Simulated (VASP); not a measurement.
**In2Au under strain**

Aim: follow the pressure of In2Au through compression, expansion and shear. All runs use LDA. Left out of this account: 1 further run (self-consistent run: a reference on another mesh). The start is a cell from a database of measured crystal structures.

Calculated with VASP 6.6.1; LDA; plane waves and PAW (In_d, Au).

Report form: the programs' logs are mostly left out.

The database entry behind the starting cell differs from later determinations by our own check (0.1 to 0.3 % short, probably kX units), so it need not match the best structure at ambient conditions.

### Step 1. The structure

The structure is cubic, space group Fm-3m (No. 225). Conventional cell: a = 6.502 Å, b = 6.502 Å, c = 6.502 Å, α = 90.00°, β = 90.00°, γ = 90.00°. Nearest to In lie 4 Au at 2.82 Å. Nearest to Au lie 8 In at 2.82 Å. Farther neighbours are not listed.

### Step 2. Bands, cell as listed

The mesh alone shows little of the dispersion and can miss band extrema, so KPOINTS_OPT adds a path through the symmetry points after the self-consistent cycle. LDA, the lowest rung, knows the local density alone.

The input, INCAR:

```
SYSTEM = In2Au
PREC = Accurate
ENCUT = 400
EDIFF = 1E-06
NELM = 100
ISMEAR = -1
SIGMA = 0.05
LREAL = .FALSE.
ALGO = Normal
GGA = CA
NBANDS = 31
LASPH = .TRUE.
LORBIT = 11
LWAVE = .FALSE.
LCHARG = .FALSE.
KPAR = 4
```

The input, POSCAR:

```
In2Au
1.0
    0.0000000000      3.2510000000      3.2510000000
    3.2510000000      0.0000000000      3.2510000000
    3.2510000000      3.2510000000      0.0000000000
In Au
2 1
Direct
    0.2500000000      0.2500000000      0.2500000000
    0.7500000000      0.7500000000      0.7500000000
    0.0000000000      0.0000000000      0.0000000000
```

The input, KPOINTS:

```
Automatic mesh
0
Gamma
8 8 8
0 0 0
```

The input, KPOINTS_OPT:

```
Line mode
16
Line-mode
Reciprocal
  0.00000000   0.00000000   0.00000000 GAMMA
  0.50000000   0.00000000   0.50000000 X

  0.50000000   0.00000000   0.50000000 X
  0.50000000   0.25000000   0.75000000 W

  0.50000000   0.25000000   0.75000000 W
  0.37500000   0.37500000   0.75000000 K

  0.37500000   0.37500000   0.75000000 K
  0.00000000   0.00000000   0.00000000 GAMMA

  0.00000000   0.00000000   0.00000000 GAMMA
  0.50000000   0.50000000   0.50000000 L

  0.50000000   0.50000000   0.50000000 L
  0.62500000   0.25000000   0.62500000 U

  0.62500000   0.25000000   0.62500000 U
  0.50000000   0.25000000   0.75000000 W

  0.50000000   0.25000000   0.75000000 W
  0.50000000   0.50000000   0.50000000 L

  0.50000000   0.50000000   0.50000000 L
  0.37500000   0.37500000   0.75000000 K

  0.62500000   0.25000000   0.62500000 U
  0.50000000   0.00000000   0.50000000 X
```

Potentials, in the order of the species: In_d and Au (LDA family, release 64).

Started as:

```sh
> mpirun -np 4 vasp_std
```

The job ended after 30 s (4 MPI ranks of Intel Xeon Platinum 8559C (Emerald Rapids), shared host; peak memory 0.75 GiB; 1.9 min of CPU time).

This run has no spin polarisation. Its electron count is odd, so without a moment it is a metal by construction. Spin-orbit coupling is off here; with elements this heavy it splits and shifts levels by tenths of an eV or more.

Numbers from this step:

| Quantity | Value |
| --- | --- |
| SCF cycles | 13 |
| electrons | 37 |
| bands | 31 |
| irreducible k-points | 29 |
| symmetry operations | 48 |
| free energy (TOTEN) | -11.70 eV |
| energy at zero smearing | -11.70 eV |
| Fermi energy | 7.833 eV |
| pressure | -1.110 GPa |
| metallic | yes |

Electronic bands along the path, in eV, zero at the Fermi level; # counts the bands kept:

```
          point     #6     #7     #8     #9    #10   #11   #12   #13
              Γ  -4.74   0.22   3.12   3.12   3.12  3.80  3.80  3.80
0.47 of the way  -4.76  -0.50  -0.13   0.04   0.04  3.30  5.68  6.27
              X  -4.77  -4.21  -1.86  -1.86  -0.27  2.48  8.99  8.99
0.47 of the way  -4.67  -4.38  -2.74  -1.98   1.04  3.25  6.77  8.41
              W  -4.52  -3.90  -3.90  -2.10   3.66  3.66  5.10  5.86
0.47 of the way  -4.59  -4.20  -3.48  -1.78   2.20  4.66  5.01  6.80
              K  -4.74  -4.30  -3.33  -1.11   1.07  4.46  6.61  6.76
0.53 of the way  -4.75  -1.55  -1.39   1.99   2.86  2.87  3.86  4.83
              Γ  -4.74   0.22   3.12   3.12   3.12  3.80  3.80  3.80
0.53 of the way  -4.79  -2.25   1.38   1.57   1.57  3.56  4.06  4.06
              L  -4.76  -4.64   0.90   0.90   1.75  2.78  3.67  3.67
0.47 of the way  -4.75  -4.58  -1.54   0.05   1.78  3.96  4.82  5.92
              U  -4.74  -4.30  -3.33  -1.11   1.07  4.46  6.61  6.76
0.53 of the way  -4.59  -4.20  -3.48  -1.78   2.20  4.66  5.01  6.80
              W  -4.52  -3.90  -3.90  -2.10   3.66  3.66  5.10  5.86
0.47 of the way  -4.68  -4.46  -2.24  -0.78   2.80  3.17  5.96  6.61
              L  -4.76  -4.64   0.90   0.90   1.75  2.78  3.67  3.67
0.47 of the way  -4.75  -4.58  -1.54   0.05   1.78  3.96  4.82  5.92
              K  -4.74  -4.30  -3.33  -1.11   1.07  4.46  6.61  6.76
      jump to U  -4.74  -4.30  -3.33  -1.11   1.07  4.46  6.61  6.76
0.47 of the way  -4.74  -4.36  -2.66  -1.64   0.46  3.06  7.96  7.97
              X  -4.77  -4.21  -1.86  -1.86  -0.27  2.48  8.99  8.99
```

Of the projections kept (In, Au), the largest for each band there; the rest of the weight can lie on other orbitals:

| point | #6 | #7 | #8 | #9 | #10 | #11 | #12 | #13 |
| --- | --- | --- | --- | --- | --- | --- | --- | --- |
| Γ | Au 0.98 | In 1.00 | In 0.66 | In 0.66 | In 0.66 | Au 0.55 | Au 0.55 | Au 0.55 |
| X | Au 1.00 | Au 0.90 | In 0.74 | In 0.74 | In 0.56 | Au 0.63 | In 0.89 | In 0.89 |
| W | Au 0.92 | Au 0.67 | Au 0.67 | Au 0.54 | In 0.77 | In 0.77 | In 0.52 | Au 0.55 |
| K | Au 0.82 | Au 0.79 | Au 0.67 | In 0.68 | In 0.61 | In 0.56 | In 0.83 | In 0.87 |
| Γ | Au 0.98 | In 1.00 | In 0.66 | In 0.66 | In 0.66 | Au 0.55 | Au 0.55 | Au 0.55 |
| L | Au 0.98 | Au 0.91 | In 0.68 | In 0.68 | In 0.52 | In 0.99 | In 0.69 | In 0.69 |

There is no gap at this level.

### Step 3. Bands, volume times 1.04

The cell is expanded evenly, with fractional positions held.

INCAR is that of step 2.

The input, POSCAR:

```
In2Au
1.0
    0.0000000000      3.2937812218      3.2937812218
    3.2937812218      0.0000000000      3.2937812218
    3.2937812218      3.2937812218      0.0000000000
In Au
2 1
Direct
    0.2500000000      0.2500000000      0.2500000000
    0.7500000000      0.7500000000      0.7500000000
    0.0000000000      0.0000000000      0.0000000000
```

KPOINTS is that of step 2.

KPOINTS_OPT is that of step 2.

Started as:

```sh
> mpirun -np 4 vasp_std
```

It took 30 s on 4 MPI ranks; peak memory 0.79 GiB; 1.9 min of CPU time.

Numbers from this step:

```
free energy (TOTEN)     : -11.66 eV
energy at zero smearing : -11.66 eV
Fermi energy            : 7.296 eV
pressure                : -3.681 GPa
```

The electronic bands at the labelled points (eV, zero at the Fermi level; # counts the bands kept):

```csv
point,#6,#7,#8,#9,#10,#11,#12,#13
Γ,-4.56,0.05,3.06,3.06,3.06,3.76,3.76,3.76
0.47 of the way,-4.57,-0.48,-0.26,0.12,0.12,3.31,5.52,6.16
X,-4.58,-4.07,-1.69,-1.69,-0.38,2.48,8.74,8.74
0.47 of the way,-4.50,-4.22,-2.62,-1.82,0.96,3.23,6.58,8.28
W,-4.35,-3.76,-3.76,-1.94,3.54,3.54,5.00,5.84
0.47 of the way,-4.41,-4.06,-3.34,-1.64,2.12,4.59,4.86,6.72
K,-4.55,-4.16,-3.19,-0.98,1.01,4.39,6.41,6.61
0.53 of the way,-4.56,-1.54,-1.31,2.00,2.75,2.78,3.78,4.79
Γ,-4.56,0.05,3.06,3.06,3.06,3.76,3.76,3.76
0.53 of the way,-4.60,-2.19,1.25,1.60,1.60,3.47,3.99,3.99
L,-4.57,-4.47,0.95,0.95,1.57,2.75,3.61,3.61
0.53 of the way,-4.59,-4.35,-1.83,-0.03,1.61,4.17,4.99,6.07
U,-4.55,-4.16,-3.19,-0.98,1.01,4.39,6.41,6.61
0.47 of the way,-4.43,-4.08,-3.30,-1.54,1.92,4.54,5.06,6.90
W,-4.35,-3.76,-3.76,-1.94,3.54,3.54,5.00,5.84
0.47 of the way,-4.50,-4.29,-2.17,-0.68,2.75,3.06,5.83,6.48
L,-4.57,-4.47,0.95,0.95,1.57,2.75,3.61,3.61
0.47 of the way,-4.57,-4.40,-1.48,0.14,1.72,3.84,4.73,5.81
K,-4.55,-4.16,-3.19,-0.98,1.01,4.39,6.41,6.61
jump to U,-4.55,-4.16,-3.19,-0.98,1.01,4.39,6.41,6.61
0.47 of the way,-4.56,-4.20,-2.53,-1.48,0.39,3.04,7.73,7.78
X,-4.58,-4.07,-1.69,-1.69,-0.38,2.48,8.74,8.74
```

Of the projections kept (In, Au), the largest for each band there; the rest of the weight can lie on other orbitals:

| point | #6 | #7 | #8 | #9 | #10 | #11 | #12 | #13 |
| --- | --- | --- | --- | --- | --- | --- | --- | --- |
| Γ | Au 0.98 | In 1.00 | In 0.66 | In 0.66 | In 0.66 | Au 0.55 | Au 0.55 | Au 0.55 |
| X | Au 1.00 | Au 0.90 | In 0.75 | In 0.75 | In 0.55 | Au 0.63 | In 0.89 | In 0.89 |
| W | Au 0.92 | Au 0.69 | Au 0.69 | Au 0.53 | In 0.77 | In 0.77 | In 0.52 | Au 0.56 |
| K | Au 0.83 | Au 0.80 | Au 0.67 | In 0.68 | In 0.62 | In 0.55 | In 0.83 | In 0.87 |
| Γ | Au 0.98 | In 1.00 | In 0.66 | In 0.66 | In 0.66 | Au 0.55 | Au 0.55 | Au 0.55 |
| L | Au 0.99 | Au 0.91 | In 0.69 | In 0.69 | In 0.52 | In 0.99 | In 0.69 | In 0.69 |

 The pressure is -3.68 GPa.

For the pressure, step 2 gave -1.11 GPa; this run, with cell volume +4.0 %, gives -3.68 GPa.

### Step 4. Bands, volume times 1.08

INCAR is that of step 3.

The input, POSCAR:

```
In2Au
1.0
    0.0000000000      3.3354790816      3.3354790816
    3.3354790816      0.0000000000      3.3354790816
    3.3354790816      3.3354790816      0.0000000000
In Au
2 1
Direct
    0.2500000000      0.2500000000      0.2500000000
    0.7500000000      0.7500000000      0.7500000000
    0.0000000000      0.0000000000      0.0000000000
```

KPOINTS is that of step 3.

KPOINTS_OPT is that of step 3.

Started as:

```sh
> mpirun -np 4 vasp_std
```

Wall time 36 s (4 MPI ranks); peak memory 0.79 GiB; 2.3 min of CPU time.

This step gave:

| Property | Result |
| --- | --- |
| free energy (TOTEN) | -11.58 eV |
| energy at zero smearing | -11.58 eV |
| Fermi energy | 6.850 eV |
| pressure | -5.686 GPa |

Electronic bands along the path, in eV, zero at the Fermi level; # counts the bands kept:

| point | #6 | #7 | #8 | #9 | #10 | #11 | #12 | #13 |
| --- | --- | --- | --- | --- | --- | --- | --- | --- |
| Γ | -4.43 | -0.15 | 2.95 | 2.95 | 2.95 | 3.68 | 3.68 | 3.68 |
| 0.53 of the way | -4.44 | -1.15 | -0.45 | -0.22 | -0.22 | 3.05 | 5.91 | 6.32 |
| X | -4.44 | -3.98 | -1.58 | -1.58 | -0.54 | 2.43 | 8.45 | 8.45 |
| 0.53 of the way | -4.32 | -4.15 | -2.72 | -1.75 | 1.14 | 3.37 | 5.97 | 7.75 |
| W | -4.23 | -3.68 | -3.68 | -1.85 | 3.39 | 3.39 | 4.85 | 5.77 |
| 0.47 of the way | -4.30 | -3.97 | -3.27 | -1.56 | 2.00 | 4.47 | 4.68 | 6.60 |
| K | -4.42 | -4.07 | -3.12 | -0.90 | 0.90 | 4.28 | 6.17 | 6.42 |
| 0.47 of the way | -4.43 | -1.97 | -1.81 | 1.55 | 2.40 | 2.92 | 3.89 | 4.86 |
| Γ | -4.43 | -0.15 | 2.95 | 2.95 | 2.95 | 3.68 | 3.68 | 3.68 |
| 0.47 of the way | -4.47 | -1.71 | 1.04 | 1.74 | 1.74 | 3.45 | 3.97 | 3.97 |
| L | -4.44 | -4.36 | 0.96 | 0.96 | 1.36 | 2.67 | 3.51 | 3.51 |
| 0.53 of the way | -4.46 | -4.24 | -1.82 | 0.00 | 1.51 | 4.00 | 4.84 | 5.91 |
| U | -4.42 | -4.07 | -3.12 | -0.90 | 0.90 | 4.28 | 6.17 | 6.42 |
| 0.47 of the way | -4.31 | -3.99 | -3.23 | -1.47 | 1.80 | 4.42 | 4.87 | 6.77 |
| W | -4.23 | -3.68 | -3.68 | -1.85 | 3.39 | 3.39 | 4.85 | 5.77 |
| 0.47 of the way | -4.38 | -4.18 | -2.15 | -0.63 | 2.65 | 2.91 | 5.66 | 6.31 |
| L | -4.44 | -4.36 | 0.96 | 0.96 | 1.36 | 2.67 | 3.51 | 3.51 |
| 0.53 of the way | -4.46 | -4.24 | -1.82 | 0.00 | 1.51 | 4.00 | 4.84 | 5.91 |
| K | -4.42 | -4.07 | -3.12 | -0.90 | 0.90 | 4.28 | 6.17 | 6.42 |
| jump to U | -4.42 | -4.07 | -3.12 | -0.90 | 0.90 | 4.28 | 6.17 | 6.42 |
| 0.47 of the way | -4.44 | -4.10 | -2.46 | -1.38 | 0.27 | 2.97 | 7.47 | 7.55 |
| X | -4.44 | -3.98 | -1.58 | -1.58 | -0.54 | 2.43 | 8.45 | 8.45 |

Of the projections kept (In, Au), the largest for each band there; the rest of the weight can lie on other orbitals:

```csv
point,#6,#7,#8,#9,#10,#11,#12,#13
Γ,Au 0.98,In 1.00,In 0.66,In 0.66,In 0.66,Au 0.54,Au 0.54,Au 0.54
X,Au 1.00,Au 0.91,In 0.75,In 0.75,In 0.54,Au 0.64,In 0.89,In 0.89
W,Au 0.93,Au 0.70,Au 0.70,Au 0.52,In 0.77,In 0.77,In 0.52,Au 0.57
K,Au 0.84,Au 0.82,Au 0.67,In 0.69,In 0.62,In 0.55,In 0.83,In 0.87
Γ,Au 0.98,In 1.00,In 0.66,In 0.66,In 0.66,Au 0.54,Au 0.54,Au 0.54
L,Au 0.99,Au 0.92,In 0.69,In 0.69,In 0.52,In 0.99,In 0.70,In 0.70
```

 The pressure is -5.69 GPa.

For the pressure, step 2 gave -1.11 GPa; this run, with cell volume +8.0 %, gives -5.69 GPa.

### Step 5. Bands, sheared, principal strains -2.3, +0.0, +2.4 %

The cell is sheared at fixed volume, which lowers its symmetry.

INCAR is that of step 4.

The input, POSCAR:

```
In2Au
1.0
   -0.0052240000      3.2421360000      3.2624670000
    3.1889240000      0.0471970000      3.2100460000
    3.2944180000      3.2952100000     -0.0582980000
In Au
2 1
Direct
    0.2500000000      0.2500000000      0.2500000000
    0.7500000000      0.7500000000      0.7500000000
    0.0000000000      0.0000000000      0.0000000000
```

KPOINTS is that of step 4.

The input, KPOINTS_OPT:

```
Line mode
16
Line-mode
Reciprocal
  0.00000000   0.00000000  -0.50000000 X
  0.00000000   0.00000000   0.00000000 GAMMA

  0.00000000   0.00000000   0.00000000 GAMMA
 -0.50000000   0.00000000   0.00000000 Y

 -0.50000000   0.00000000  -0.50000000 L
  0.00000000   0.00000000   0.00000000 GAMMA

  0.00000000   0.00000000   0.00000000 GAMMA
  0.50000000   0.50000000   0.50000000 Z

  0.50000000   0.50000000   0.00000000 N
  0.00000000   0.00000000   0.00000000 GAMMA

  0.00000000   0.00000000   0.00000000 GAMMA
  0.00000000   0.50000000   0.50000000 M

  0.00000000   0.50000000   0.00000000 R
  0.00000000   0.00000000   0.00000000 GAMMA
```

Started as:

```sh
> mpirun -np 4 vasp_std
```

Wall time 83 s (4 MPI ranks); peak memory 2.3 GiB; 5.4 min of CPU time.

The path and its labels are those of the sheared lattice, so a letter need not mean the same point as in the unstrained cell.

This step gave:

- irreducible k-points: 260
- symmetry operations: 2
- free energy (TOTEN): -11.67 eV
- energy at zero smearing: -11.67 eV
- Fermi energy: 7.871 eV
- pressure: -0.8484 GPa

Electronic bands along the path, in eV, zero at the Fermi level; # counts the bands kept:

```
          point     #4     #5     #6     #7     #8     #9    #10   #11
              X  -5.41  -4.79  -4.79  -4.64   0.99   1.07   1.96  2.95
0.47 of the way  -5.50  -4.82  -4.82  -2.51   1.49   1.64   1.84  3.66
              Γ  -5.66  -4.79  -4.78   0.14   2.75   3.10   3.26  3.67
0.53 of the way  -5.48  -4.84  -4.83  -2.29   1.15   1.55   1.73  3.47
              Y  -5.39  -4.82  -4.79  -4.67   0.82   0.90   1.69  2.76
      jump to L  -5.01  -4.93  -4.82  -4.25  -2.09  -1.71  -0.35  2.47
0.47 of the way  -5.36  -5.01  -4.80  -1.22  -0.58  -0.27  -0.13  3.07
              Γ  -5.66  -4.79  -4.78   0.14   2.75   3.10   3.26  3.67
0.47 of the way  -5.51  -4.84  -4.83  -1.74   1.13   1.68   1.90  3.52
              Z  -5.38  -4.81  -4.79  -4.68   0.76   0.92   1.64  2.76
      jump to N  -5.00  -4.94  -4.81  -4.27  -2.05  -1.70  -0.29  2.51
0.47 of the way  -5.37  -5.02  -4.80  -1.29  -0.56  -0.27  -0.09  3.09
              Γ  -5.66  -4.79  -4.78   0.14   2.75   3.10   3.26  3.67
0.47 of the way  -5.44  -4.96  -4.80  -0.52  -0.30   0.00   0.14  3.27
              M  -4.98  -4.96  -4.82  -4.24  -1.93  -1.89  -0.32  2.43
      jump to R  -5.36  -4.81  -4.81  -4.72   0.67   0.72   1.45  2.56
0.47 of the way  -5.46  -4.86  -4.85  -2.07   1.03   1.41   1.46  3.34
              Γ  -5.66  -4.79  -4.78   0.14   2.75   3.10   3.26  3.67
```

Of the projections kept (In, Au), the largest for each band there; the rest of the weight can lie on other orbitals:

| point | #4 | #5 | #6 | #7 | #8 | #9 | #10 | #11 |
| --- | --- | --- | --- | --- | --- | --- | --- | --- |
| X | Au 0.91 | Au 0.98 | Au 0.98 | Au 0.93 | In 0.69 | In 0.68 | In 0.54 | In 0.99 |
| Γ | Au 0.89 | Au 0.98 | Au 0.98 | In 0.99 | In 0.62 | In 0.66 | In 0.64 | Au 0.56 |
| Y | Au 0.92 | Au 0.98 | Au 0.98 | Au 0.91 | In 0.69 | In 0.68 | In 0.52 | In 0.99 |
| L | Au 0.95 | Au 0.96 | Au 1.00 | Au 0.90 | In 0.74 | In 0.74 | In 0.55 | Au 0.62 |
| Γ | Au 0.89 | Au 0.98 | Au 0.98 | In 0.99 | In 0.62 | In 0.66 | In 0.64 | Au 0.56 |
| Z | Au 0.92 | Au 0.98 | Au 0.98 | Au 0.91 | In 0.69 | In 0.68 | In 0.52 | In 0.99 |

Force by atom:

```csv
atom,x (eV/Å),y (eV/Å),z (eV/Å),size
In1,-0.013,0.168,-0.155,0.229
In2,0.013,-0.168,0.155,0.229
Au3,0.000,0.000,0.000,0.000
```

 The pressure is -0.85 GPa, and the symmetry operations fall from 48 to 2.

### Step 6. Bands, volume times 0.96

The cell is compressed evenly, with fractional positions held.

INCAR is that of step 5.

The input, POSCAR:

```
In2Au
1.0
    0.0000000000      3.2070621815      3.2070621815
    3.2070621815      0.0000000000      3.2070621815
    3.2070621815      3.2070621815      0.0000000000
In Au
2 1
Direct
    0.2500000000      0.2500000000      0.2500000000
    0.7500000000      0.7500000000      0.7500000000
    0.0000000000      0.0000000000      0.0000000000
```

KPOINTS is that of step 5.

The input, KPOINTS_OPT:

```
Line mode
16
Line-mode
Reciprocal
  0.00000000   0.00000000   0.00000000 GAMMA
  0.50000000   0.00000000   0.50000000 X

  0.50000000   0.00000000   0.50000000 X
  0.50000000   0.25000000   0.75000000 W

  0.50000000   0.25000000   0.75000000 W
  0.37500000   0.37500000   0.75000000 K

  0.37500000   0.37500000   0.75000000 K
  0.00000000   0.00000000   0.00000000 GAMMA

  0.00000000   0.00000000   0.00000000 GAMMA
  0.50000000   0.50000000   0.50000000 L

  0.50000000   0.50000000   0.50000000 L
  0.62500000   0.25000000   0.62500000 U

  0.62500000   0.25000000   0.62500000 U
  0.50000000   0.25000000   0.75000000 W

  0.50000000   0.25000000   0.75000000 W
  0.50000000   0.50000000   0.50000000 L

  0.50000000   0.50000000   0.50000000 L
  0.37500000   0.37500000   0.75000000 K

  0.62500000   0.25000000   0.62500000 U
  0.50000000   0.00000000   0.50000000 X
```

Started as:

```sh
> mpirun -np 4 vasp_std
```

Run time: 35 s. Hardware: 4 MPI ranks; peak memory 0.73 GiB; 2.2 min of CPU time.

Numbers from this step:

| Item | Value |
| --- | --- |
| irreducible k-points | 29 |
| symmetry operations | 48 |
| free energy (TOTEN) | -11.69 eV |
| energy at zero smearing | -11.69 eV |
| Fermi energy | 8.452 eV |
| pressure | 2.397 GPa |

Electronic bands along the path, in eV, zero at the Fermi level; # counts the bands kept:

| point | #6 | #7 | #8 | #9 | #10 | #11 | #12 | #13 |
| --- | --- | --- | --- | --- | --- | --- | --- | --- |
| Γ | -4.98 | 0.36 | 3.15 | 3.15 | 3.15 | 3.82 | 3.82 | 3.82 |
| 0.47 of the way | -5.00 | -0.55 | -0.08 | -0.08 | -0.03 | 3.24 | 5.82 | 6.35 |
| X | -5.02 | -4.40 | -2.08 | -2.08 | -0.18 | 2.45 | 9.23 | 9.23 |
| 0.47 of the way | -4.89 | -4.59 | -2.91 | -2.19 | 1.09 | 3.23 | 6.93 | 8.51 |
| W | -4.74 | -4.08 | -4.08 | -2.29 | 3.75 | 3.75 | 5.18 | 5.84 |
| 0.47 of the way | -4.82 | -4.40 | -3.65 | -1.96 | 2.25 | 4.70 | 5.13 | 6.85 |
| K | -4.97 | -4.50 | -3.51 | -1.29 | 1.11 | 4.50 | 6.79 | 6.89 |
| 0.47 of the way | -4.98 | -2.10 | -2.05 | 1.49 | 2.64 | 3.32 | 4.14 | 5.03 |
| Γ | -4.98 | 0.36 | 3.15 | 3.15 | 3.15 | 3.82 | 3.82 | 3.82 |
| 0.47 of the way | -5.03 | -1.79 | 1.44 | 1.71 | 1.71 | 3.78 | 4.18 | 4.18 |
| L | -4.99 | -4.86 | 0.80 | 0.80 | 1.91 | 2.77 | 3.71 | 3.71 |
| 0.47 of the way | -4.97 | -4.80 | -1.64 | -0.07 | 1.80 | 4.06 | 4.89 | 6.01 |
| U | -4.97 | -4.50 | -3.51 | -1.29 | 1.11 | 4.50 | 6.79 | 6.89 |
| 0.53 of the way | -4.82 | -4.40 | -3.65 | -1.96 | 2.25 | 4.70 | 5.13 | 6.85 |
| W | -4.74 | -4.08 | -4.08 | -2.29 | 3.75 | 3.75 | 5.18 | 5.84 |
| 0.53 of the way | -4.91 | -4.76 | -1.96 | -0.61 | 2.68 | 3.17 | 5.88 | 6.25 |
| L | -4.99 | -4.86 | 0.80 | 0.80 | 1.91 | 2.77 | 3.71 | 3.71 |
| 0.53 of the way | -5.00 | -4.74 | -2.02 | -0.25 | 1.69 | 4.40 | 5.16 | 6.26 |
| K | -4.97 | -4.50 | -3.51 | -1.29 | 1.11 | 4.50 | 6.79 | 6.89 |
| jump to U | -4.97 | -4.50 | -3.51 | -1.29 | 1.11 | 4.50 | 6.79 | 6.89 |
| 0.47 of the way | -4.96 | -4.57 | -2.85 | -1.84 | 0.52 | 3.04 | 8.14 | 8.17 |
| X | -5.02 | -4.40 | -2.08 | -2.08 | -0.18 | 2.45 | 9.23 | 9.23 |

Of the projections kept (In, Au), the largest for each band there; the rest of the weight can lie on other orbitals:

| point | #6 | #7 | #8 | #9 | #10 | #11 | #12 | #13 |
| --- | --- | --- | --- | --- | --- | --- | --- | --- |
| Γ | Au 0.98 | In 1.00 | In 0.65 | In 0.65 | In 0.65 | Au 0.55 | Au 0.55 | Au 0.55 |
| X | Au 1.00 | Au 0.89 | In 0.74 | In 0.74 | In 0.56 | Au 0.63 | In 0.88 | In 0.88 |
| W | Au 0.91 | Au 0.66 | Au 0.66 | Au 0.55 | In 0.77 | In 0.77 | In 0.52 | Au 0.54 |
| K | Au 0.80 | Au 0.78 | Au 0.67 | In 0.68 | In 0.61 | In 0.56 | In 0.83 | In 0.87 |
| Γ | Au 0.98 | In 1.00 | In 0.65 | In 0.65 | In 0.65 | Au 0.55 | Au 0.55 | Au 0.55 |
| L | Au 0.98 | Au 0.90 | In 0.68 | In 0.68 | In 0.52 | In 1.00 | In 0.69 | In 0.69 |

 The pressure is 2.40 GPa.

For the pressure, step 2 gave -1.11 GPa; this run, with cell volume -4.0 %, gives 2.40 GPa.

(Part 1 of 2 ends here.)

[Lines on the potential files, build, host, timing and source positions are cut from VASP's logs without a mark.]

[Logs are printed without paths, hosts, clocks, repeated set-up lines and the standing remarks that a program may print on its own settings, such as how far it seeks lower states.]

[Hosts, paths, dates, database ids (printed as entryN), source tags and the programs' standing remarks are cut or masked in the printed files.]

[A measured line is paired with the nearest computed mode of its activity, which favours agreement.]

[In band tables of VASP the shares of atoms and orbitals are scaled to a sum of 1 inside the atoms' spheres.]
